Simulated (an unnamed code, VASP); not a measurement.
# SmO3 in VASP and in the unnamed code

```
CELL_PARAMETERS angstrom
0.00000 3.10352 3.10352
3.10352 0.00000 3.10352
3.10352 3.10352 0.00000
ATOMIC_POSITIONS crystal
Sm 0.00000 0.00000 0.00000
O 0.25000 0.25000 0.25000
O 0.75000 0.75000 0.75000
O 0.50000 0.50000 0.50000
```

Change from the starting cell: species swapped into the Li3Pt type (Fm-3m, No. 225).

Alike in both runs: task relaxation of cell and atoms; functional PBE; k mesh 6 × 6 × 6; occupations gaussian, width 0.1 eV; no spin polarisation.

|  | VASP | unnamed code |
| --- | --- | --- |
| version | VASP 6.6.1 | unnamed code |
| potentials or method | VASP PAW PBE potentials, release 64 (Sm, O) | scalar-relativistic, plane waves, PAW |
| plane-wave cutoff (eV) | 600 | 690 |
| valence electrons in the cell | 34 | 29 |

|  | VASP | unnamed code | unnamed code less VASP |
| --- | --- | --- | --- |
| gap on the k mesh at the Fermi level, each at its own relaxed structure (eV) | none | none | - |
| relaxed volume (Å³/atom) | 10.14 | 11.37 | +1.229 |
| relaxed cell length with the largest relative difference (Å) | 3.857 | 4.007 | +0.1499 |
| energy change over the relaxation (meV/atom) | -597 | -311 | +286.6 |

A gap of «none» marks a metal or a gap that the smearing closes. One of these differences is far larger than is usual between the two programs; its cause wasn't traced. The two sets of potentials don't hold the same shells in valence.

Caveats: the electronic state changed during the relaxation; the volume moved by over 15 % (VASP); the run has no spin polarisation; without U or exact exchange the f levels are misplaced, which can close gaps and shift moments and volumes. The runs have no spin-orbit coupling, so splittings on Sm are missing. Spin polarisation is off, so any magnetic state and its effect on volume and gap are missing.

How long it took:

- unnamed code: 4.4 s of wall time on 1 thread of an AMD EPYC 9R45 (Zen 5), started by `dft run input.yaml --threads 1 --pin off --max-ram 2560MiB --backend cpu --events-out ev --progress --plain --runs-dir out`.

Each time is that of a single run on a host shared with other jobs, which can slow it. The unnamed code's time covers its whole relaxation, of 5 steps. The unnamed code was a development build. These times show the scale of the cost.
